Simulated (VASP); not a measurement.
# CaMg3O4 (P1) in VASP: single point with HSE06

Aim: the single point of CaMg3O4 with HSE06.

Everything below comes from runs of VASP 6.6.1. Logs are shortened: lines on timing, memory, paths and dates and some standing lists are left out, and cuts for length are marked.

**1. The cell of the first run**

The typed cell holds 64 atoms: a = 8.755 Å, b = 8.755 Å, c = 8.755 Å, α = 90.00°, β = 90.00°, γ = 90.00°.

**2. Single point, HSE06**

Input file POSCAR:

```
CaMg3O4
1.0
    8.7552260000      0.0000000000      0.0000000000
    0.0000000000      8.7552260000      0.0000000000
    0.0000000000      0.0000000000      8.7552260000
O Ca Mg
32 8 24
Direct
    0.2645910000      0.9895970000      0.9984520000
    0.2488240000      0.0115190000      0.5009710000
    0.2497590000      0.5100520000      0.9867670000
    0.2372960000      0.4909720000      0.5125760000
    0.7409740000      0.9988970000      0.9960270000
    0.7504280000      0.0017290000      0.5027270000
    0.7501120000      0.5022100000      0.9869010000
    0.7601750000      0.4982750000      0.5130090000
    0.9881790000      0.2620140000      0.0003050000
    0.9943630000      0.2502700000      0.5007790000
    0.9941720000      0.7392780000      0.9995150000
    0.9877440000      0.7500600000      0.4999550000
    0.5128700000      0.2496190000      0.9996290000
    0.5066180000      0.2392140000      0.4998740000
    0.5062960000      0.7501940000      0.9988450000
    0.5124120000      0.7620120000      0.4989490000
    0.9876690000      0.0002990000      0.2616580000
    0.9875610000      0.0002920000      0.7389880000
    0.9985910000      0.5005170000      0.2518570000
    0.9967850000      0.5003740000      0.7501690000
    0.5136570000      0.0003650000      0.2493510000
    0.5134900000      0.0002690000      0.7493270000
    0.5012660000      0.5001820000      0.2364620000
    0.5037730000      0.5002020000      0.7600140000
    0.2498160000      0.2505010000      0.2614750000
    0.2500860000      0.2614400000      0.7404910000
    0.2504830000      0.7506740000      0.2379130000
    0.2504950000      0.7396080000      0.7587160000
    0.7507410000      0.2391820000      0.2522450000
    0.7506170000      0.2501960000      0.7485490000
    0.7503650000      0.7615120000      0.2472470000
    0.7502330000      0.7504210000      0.7507700000
    0.9951340000      0.9984090000      0.9998270000
    0.5017670000      0.4982580000      0.5031510000
    0.2528660000      0.2546260000      0.9982220000
    0.2477240000      0.7510230000      0.5010300000
    0.2527100000      0.0006460000      0.2514970000
    0.2526560000      0.0006040000      0.7481620000
    0.2483990000      0.5006390000      0.2472650000
    0.7512160000      0.5002790000      0.2479020000
    0.9904830000      0.0031040000      0.5007290000
    0.9954750000      0.5025270000      0.9932490000
    0.9964030000      0.4978030000      0.5058450000
    0.5081960000      0.9977880000      0.9983000000
    0.5108800000      0.0024080000      0.5007360000
    0.5053890000      0.5032180000      0.9949570000
    0.2454190000      0.2503460000      0.5024920000
    0.2547330000      0.7457240000      0.9967210000
    0.7488680000      0.2502810000      0.9955020000
    0.7521940000      0.2450480000      0.5036330000
    0.7485220000      0.7502940000      0.9956970000
    0.7517780000      0.7566250000      0.5037420000
    0.2465080000      0.5006150000      0.7516260000
    0.7492480000      0.0003220000      0.2528740000
    0.7490920000      0.0003210000      0.7476910000
    0.7521030000      0.5003200000      0.7512840000
    0.9930720000      0.2506550000      0.2572690000
    0.9929660000      0.2562780000      0.7441730000
    0.9924760000      0.7497410000      0.2499410000
    0.9925950000      0.7442350000      0.7497090000
    0.5086980000      0.2433110000      0.2498780000
    0.5084050000      0.2499660000      0.7498860000
    0.5080960000      0.7570360000      0.2425560000
    0.5079430000      0.7503700000      0.7555150000
```

Input file INCAR.step1:

```
SYSTEM = CaMg3O4
ALGO = Normal
EDIFF = 1E-5
ENCUT = 520
GGA = PE
GGA_COMPAT = .FALSE.
ISIF = 2
ISMEAR = -1
LASPH = .TRUE.
LCHARG = .FALSE.
LREAL = Auto
LWAVE = .TRUE.
NBANDS = 198
NELM = 120
PREC = Accurate
SIGMA = 0.05
```

Input file INCAR.step2:

```
SYSTEM = CaMg3O4
ALGO = Normal
EDIFF = 1E-6
ENCUT = 520
GGA = PE
GGA_COMPAT = .FALSE.
HFSCREEN = 0.2079
ISIF = 2
ISMEAR = -1
ISTART = 1
LASPH = .TRUE.
LCHARG = .FALSE.
LHFCALC = .TRUE.
LREAL = Auto
LWAVE = .FALSE.
NBANDS = 198
NELM = 120
PREC = Accurate
PRECFOCK = Fast
SIGMA = 0.05
```

Input file KPOINTS:

```
k-points
0
G
  1 1 1
  0 0 0
```

Potentials or basis: VASP PAW PBE potentials, release 64 (O, Ca_sv, Mg).

Run with:

```sh
$ cat potpaw_PBE.64/O/POTCAR potpaw_PBE.64/Ca_sv/POTCAR potpaw_PBE.64/Mg/POTCAR > POTCAR
$ cp INCAR.step1 INCAR
$ mpirun -np 1 vasp_gam > vasp.out
$ cp INCAR.step2 INCAR
$ mpirun -np 1 vasp_gam > vasp.out
```

OUTCAR:

```text
SYSTEM = CaMg3O4
   EDIFF = 1E-6
   ENCUT = 520
   GGA = PE
   HFSCREEN = 0.2079
   ISIF = 2
   ISMEAR = -1
   ISTART = 1
   LASPH = .TRUE.
   LHFCALC = .TRUE.
   LREAL = Auto
   NELM = 120
   PREC = Accurate
   PRECFOCK = Fast

 ion  position               nearest neighbor table
   1  0.265  0.990  0.998-  44 2.13  48 2.14  38 2.20  37 2.22  35 2.32  33 2.36
   2  0.249  0.012  0.501-  47 2.09  38 2.17  37 2.19  41 2.26  36 2.28  45 2.30
   3  0.250  0.510  0.987-  53 2.06  48 2.07  42 2.23  35 2.24  46 2.24  39 2.28
   4  0.237  0.491  0.513-  53 2.10  47 2.11  43 2.11  36 2.28  34 2.32  39 2.33
   5  0.741  0.999  0.996-  44 2.04  55 2.18  51 2.18  49 2.20  33 2.23  54 2.25
   6  0.750  0.002  0.503-  45 2.10  41 2.10  50 2.13  55 2.14  52 2.15  54 2.19
[... 76 lines left out ...]
  58  0.993  0.256  0.744-  30 2.12  10 2.13  20 2.14  18 2.24   9 2.24  26 2.25  43 2.97  50 2.98
                            56 3.00  47 3.06  42 3.07  49 3.07  41 3.08  53 3.08  55 3.10  33 3.18
  59  0.992  0.750  0.250-  31 2.12  19 2.18  12 2.19  11 2.19  17 2.20  27 2.26  40 3.04  54 3.06
                            52 3.06  51 3.08  33 3.09  42 3.12  41 3.12  39 3.13  36 3.13  43 3.14
  60  0.993  0.744  0.750-  32 2.12  20 2.14  11 2.19  12 2.19  18 2.24  28 2.26  56 3.00  42 3.00
                            52 3.02  51 3.03  43 3.04  53 3.08  55 3.09  36 3.12  33 3.12  41 3.14
  61  0.509  0.243  0.250-  29 2.12  21 2.13  14 2.19  13 2.19  23 2.25  25 2.27  54 2.99  45 3.05
                            49 3.06  44 3.08  50 3.08  37 3.09  40 3.09  35 3.14  34 3.15  46 3.19
  62  0.508  0.250  0.750-  30 2.12  22 2.19  13 2.19  14 2.19  24 2.19  26 2.27  49 3.01  50 3.03
                            55 3.04  56 3.06  34 3.07  45 3.08  46 3.09  44 3.10  35 3.12  38 3.13
  63  0.508  0.757  0.243-  31 2.12  21 2.13  15 2.13  16 2.25  23 2.25  27 2.26  54 3.00  44 3.00
                            51 3.02  37 3.09  48 3.09  40 3.10  46 3.10  45 3.12  52 3.13  39 3.20
  64  0.508  0.750  0.756-  32 2.12  15 2.13  22 2.19  24 2.19  16 2.25  28 2.26  51 2.98  46 3.01
                            44 3.03  55 3.04  56 3.06  48 3.06  52 3.07  34 3.12  38 3.13  45 3.14

  LATTYP: Found a simple cubic cell.
 ALAT       =     8.7552260000

  Lattice vectors:

 A1 = (   8.7552260000,   0.0000000000,   0.0000000000)
 A2 = (   0.0000000000,   8.7552260000,   0.0000000000)
 A3 = (   0.0000000000,   0.0000000000,   8.7552260000)

Analysis of symmetry for initial positions (statically):
=====================================================================
 Subroutine PRICEL returns:
 Original cell was already a primitive cell.

 Routine SETGRP: Setting up the symmetry group for a
 simple cubic supercell.

 Subroutine GETGRP returns: Found  1 space group operations
 (whereof  1 operations were pure point group operations)
 out of a pool of 48 trial point group operations.

The static configuration has the point symmetry C_1 .

Analysis of symmetry for dynamics (positions and initial velocities):
=====================================================================
 Subroutine PRICEL returns:
 Original cell was already a primitive cell.

 Routine SETGRP: Setting up the symmetry group for a
 simple cubic supercell.

 Subroutine GETGRP returns: Found  1 space group operations
 (whereof  1 operations were pure point group operations)
 out of a pool of 48 trial point group operations.

The dynamic configuration has the point symmetry C_1 .

 Subroutine INISYM returns: Found  1 space group operations
 (whereof  1 operations are pure point group operations),
 and found     1 'primitive' translations

----------------------------------------------------------------------------------------

                                     Primitive cell

  volume of cell :     671.1229

  direct lattice vectors                    reciprocal lattice vectors
     8.755226000  0.000000000  0.000000000     0.114217497  0.000000000  0.000000000
     0.000000000  8.755226000  0.000000000     0.000000000  0.114217497  0.000000000
     0.000000000  0.000000000  8.755226000     0.000000000  0.000000000  0.114217497

  length of vectors
     8.755226000  8.755226000  8.755226000     0.114217497  0.114217497  0.114217497

[... 162 lines left out ...]
   k-points           NKPTS =      1   k-points in BZ     NKDIM =      1   number of bands    NBANDS=    198
   number of dos      NEDOS =    301   number of ions     NIONS =     64
   total plane-waves  NPLWV = 343000
   dimension x,y,z NGX =    70 NGY =   70 NGZ =   70
   dimension x,y,z NGXF=   140 NGYF=  140 NGZF=  140
   ions per type =              32   8  24
   NGX,Y,Z   is equivalent  to a cutoff of  13.29, 13.29, 13.29 a.u.
   NGXF,Y,Z  is equivalent  to a cutoff of  26.58, 26.58, 26.58 a.u.
 SYSTEM =  CaMg3O4
   PREC   = accura    normal or accurate (medium, high low for compatibility)
   ISTART =      1    job   : 0-new  1-cont  2-samecut
   ICHARG =      0    charge: 1-file 2-atom 10-const
   ISPIN  =      1    spin polarized calculation?
   LNONCOLLINEAR =      F non collinear calculations
   LSORBIT =      F    spin-orbit coupling
   LASPH  =      T    aspherical Exc in radial PAW
   ENCUT  =  520.0 eV  38.22 Ry    6.18 a.u.  16.28 16.28 16.28*2*pi/ulx,y,z
   NELM   =    120;   NELMIN=  2; NELMDL=  0     # of ELM steps
   EDIFF  = 0.1E-05   stopping-criterion for ELM
   LREAL  =      T    real-space projection
   EDIFFG = 0.1E-04   stopping-criterion for IOM
   NSW    =      0    number of steps for IOM
   IBRION =     -1    ionic relax: 0-MD 1-quasi-New 2-CG
   NFREE  =      0    steps in history (QN), initial steepest desc. (CG)
   ISIF   =      2    stress and relaxation
   ISYM   =      3    0-nonsym 1-usesym 2-fastsym
   POTIM  = 0.5000    time-step for ionic-motion
   TEBEG  =    0.0;   TEEND  =   0.0 temperature during run
   PSTRESS=    0.0 pullay stress
   NELECT =     320.0000    total number of electrons
   NUPDOWN=      -1.0000    fix difference up-down
   EMIN   =  10.00;   EMAX   =-10.00  energy-range for DOS
   EFERMI =   0.00;   METHOD = LEGACY
   ISMEAR =    -1;   SIGMA  =   0.05  broadening in eV -4-tet -1-fermi 0-gaus
   EFERMI_NEDOS =   21; number of points for ismear=-14 and -15
   IALGO  =     38    algorithm
   IMIX   =      1    mixing-type and parameters
     AMIX     =   0.40;   BMIX     =  1.00
     AMIX_MAG =   1.60;   BMIX_MAG =  1.00
  volume/ion in A,a.u.               =      10.49        70.77
  Fermi-wavevector in a.u.,A,eV,Ry     =   1.278961  2.416887 22.255627  1.635742
  Thomas-Fermi vector in A             =   2.411474
   LORBIT       =      0    0 simple, 1 ext, 2 COOP (PROOUT), +10 PAW based schemes
   GGA     = PE    functional components
   LHFCALC =     T    Hartree Fock is set to
   PRECFOCK=fast      Normal, Fast or Accurate (Low or Medium for compatibility)
   ENCUT4O =  -1.0   cutoff for four orbital integrals eV
   NKREDX  =     1    reduce k-point grid by
   NKREDY  =     1    reduce k-point grid by
   NKREDZ  =     1    reduce k-point grid by
   AEXX    =    0.2500 exact exchange contribution
   HFSCREEN=    0.2079 screening length (either q_TF or 0.3 A-1)
   HFSCREENC=   0.2079 screening length for correlation (either q_TF or 0.3 A-1)
   ENCUTFOCK=  -1.0 apply spherical cutoff to Coloumb kernel
   IVDW    =     0    specifies the selected vdW correction
   LEPSILON=     F    determine dielectric tensor
   LRPA    =     F    only Hartree local field effects (RPA)
 non-spin polarized calculation
  energy-cutoff  :      520.00
  volume of cell :      671.12
 maximum number of plane-waves:      9019
 NGX is ok and might be reduce to    70
  NGX = 36; NGY = 36; NGZ = 36

 number of electron     319.9999987 magnetization

 Free energy of the ion-electron system (eV)
  ---------------------------------------------------
  ext. energy  EPLUGINS =         0.00000000
  ---------------------------------------------------
  free energy    TOTEN  =      -453.46126278 eV

  energy without entropy =     -453.46126278  energy(sigma->0) =     -453.46126278

 E-fermi :   3.1170     XC(G=0):  -8.9475

 val. band max:        1.7768958706   @ k =   0.0000   0.0000   0.0000
 cond. band min:       7.6214646009   @ k =   0.0000   0.0000   0.0000
 fundamental gap:      5.8445687303
 Fermi energy:         3.1170207339

 k-point     1 :       0.0000    0.0000    0.0000
  band No.  band energies     occupation
      1     -37.8709      2.00000
      2     -37.8633      2.00000
      3     -37.8238      2.00000
      4     -37.8196      2.00000
      5     -37.4249      2.00000
      6     -37.3962      2.00000
[... 164 lines left out ...]
    171      10.6191      0.00000
    172      10.6935      0.00000
 [bands above 172 left out]

------------------------ aborting loop because EDIFF is reached ----------------------------------------

  FORCE on cell =-STRESS in cart. coord.  units (eV):
  Direction    XX          YY          ZZ          XY          YZ          ZX
  --------------------------------------------------------------------------------------
  -------------------------------------------------------------------------------------
  Total        1.2832182      1.1517138      1.0050940     -0.1603693     -1.3013871      0.0520594
  in kB        3.0634373      2.7494959      2.3994692     -0.3828510     -3.1068123      0.1242820
  external PRESSURE =       2.7374675 kB  Pullay stress =       0.0000000 kB

 VOLUME and BASIS-vectors are now :
 -----------------------------------------------------------------------------
  energy-cutoff  :      520.00
  volume of cell :      671.12
      direct lattice vectors                 reciprocal lattice vectors
     8.755226000  0.000000000  0.000000000     0.114217497  0.000000000  0.000000000
     0.000000000  8.755226000  0.000000000     0.000000000  0.114217497  0.000000000
     0.000000000  0.000000000  8.755226000     0.000000000  0.000000000  0.114217497

 POSITION                                       TOTAL-FORCE (eV/Angst)
 -----------------------------------------------------------------------------------
      2.31655      8.66415      8.74167         0.145564     -0.122904      0.005064
      2.17851      0.10085      4.38611         0.010092      0.132920     -0.007493
      2.18670      4.46562      8.63937        -0.000485      0.119523     -0.105171
      2.07758      4.29857      4.48772        -0.097249     -0.109738      0.102086
      6.48739      8.74557      8.72044        -0.118268      0.011828     -0.003069
      6.57017      0.01514      4.40149         0.001779     -0.020479      0.000317
[... 56 lines left out ...]
      4.44850      6.62802      2.12363         0.047290      0.045847     -0.051749
      4.44716      6.56966      6.61470         0.052187     -0.003310      0.053137
 -----------------------------------------------------------------------------------
    total drift:                               -0.009901     -0.000205     -0.004369

  FREE ENERGIE OF THE ION-ELECTRON SYSTEM (eV)
  ---------------------------------------------------
  free  energy   TOTEN  =      -453.4612627766 eV

  energy  without entropy=     -453.4612627766  energy(sigma->0) =     -453.46126278
```

It took 27 min on 1 thread of Intel Xeon 8259CL, shared host; peak memory 0.93 GiB.

What came out:

| Property | Result |
| --- | --- |
| Free energy | -453.4613 eV |
| Pressure | 0.3 GPa |
| Largest force | 0.191 eV/Å |
| Band gap on the k mesh | 5.84 eV |

Forces in eV/Å, atoms in the order of the input:
```
O    0.146 -0.123  0.005
O    0.010  0.133 -0.007
O    0.000  0.120 -0.105
O   -0.097 -0.110  0.102
O   -0.118  0.012 -0.003
O    0.002 -0.020  0.000
O    0.003 -0.016 -0.095
O    0.103  0.011  0.091
O   -0.092  0.080  0.001
O    0.010  0.002  0.001
O    0.005 -0.098 -0.004
O   -0.104  0.006  0.000
O    0.101 -0.007  0.001
O    0.006 -0.100 -0.005
O   -0.011  0.001  0.000
O    0.101  0.088 -0.008
O   -0.090  0.003  0.091
O   -0.081  0.003 -0.092
O    0.020  0.000 -0.004
O    0.002  0.000 -0.001
O    0.094  0.000 -0.003
O    0.088 -0.001 -0.007
O   -0.017  0.001 -0.130
O    0.002  0.005  0.106
O   -0.011 -0.002  0.134
O   -0.009  0.095 -0.112
O   -0.002 -0.003 -0.130
O   -0.001 -0.102  0.116
O   -0.003 -0.100 -0.013
O    0.002 -0.001  0.021
O   -0.005  0.100  0.023
O   -0.001 -0.002 -0.024
Ca  -0.023 -0.015  0.010
Ca  -0.010 -0.016  0.022
Ca   0.017  0.034 -0.010
Ca  -0.015  0.007  0.006
Ca  -0.017  0.000  0.014
Ca  -0.025  0.004 -0.017
Ca  -0.009  0.003  0.005
Ca   0.015  0.001  0.021
Mg  -0.050  0.022  0.004
Mg  -0.021  0.029 -0.044
Mg  -0.024 -0.021  0.032
Mg   0.063 -0.019 -0.004
Mg   0.056  0.028  0.008
Mg   0.025  0.023 -0.044
Mg  -0.021 -0.013  0.012
Mg   0.019 -0.031 -0.013
Mg  -0.027 -0.004 -0.031
Mg   0.019 -0.041  0.027
Mg  -0.021  0.002 -0.028
Mg   0.024  0.040  0.029
Mg  -0.015  0.003  0.022
Mg  -0.019  0.001  0.013
Mg  -0.023  0.000 -0.010
Mg   0.014 -0.001  0.020
Mg  -0.044  0.005  0.053
Mg  -0.049  0.046 -0.051
Mg  -0.048 -0.007  0.001
Mg  -0.053 -0.049  0.001
Mg   0.052 -0.049  0.001
Mg   0.058  0.000  0.001
Mg   0.047  0.046 -0.052
Mg   0.052 -0.003  0.053
```

Stress tensor (GPa, compression positive):
```
 0.31 -0.04  0.01
-0.04  0.27 -0.31
 0.01 -0.31  0.24
```

Caveat: the k points lie up to 0.72 Å⁻¹ apart; the PAW data sets were made with another functional, which shifts forces and pressure a little.
